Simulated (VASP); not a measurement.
The cell holds one ZrS2 (1T layered) monolayer, with vacuum along c. Ionisation potential and electron affinity count from the cell's own band edges, surface states included.

Consider the following.

```
CELL_PARAMETERS angstrom
      3.69229     0.00000     0.00000
     -1.84614     3.19762     0.00000
      0.00000     0.00000    19.78741
ATOMIC_POSITIONS crystal
  S  0.66667 0.33333 0.42749
  S  0.33333 0.66667 0.57251
  Zr 0.00000 0.00000 0.50000
```

These are r2SCAN meta-GGA, VASP's PBE PAW potentials (set 64) (plane waves; VASP) values and carry that method's errors. No dispersion correction was added, so the binding between layers, and with it the energy to cut the sheet from the bulk, comes out too low. Run with 400 eV cut-off, 12×12×1 Γ-centred mesh, Gaussian smearing of 0.050 eV, potentials S Zr_sv.

Task: Predict its energy to cut it from the bulk, per area, ionisation potential, electron affinity, band gap (on the k-mesh).

Result: 
| Quantity | Result |
|---|---|
| energy to cut it from the bulk, per area | 4.4 meV/Å² |
| ionisation potential | 6.81 eV |
| electron affinity | 5.22 eV |
| band gap (on the k-mesh) | 1.58 eV |

The cell is a sheet with vacuum, built from ZrS2 (1T layered).
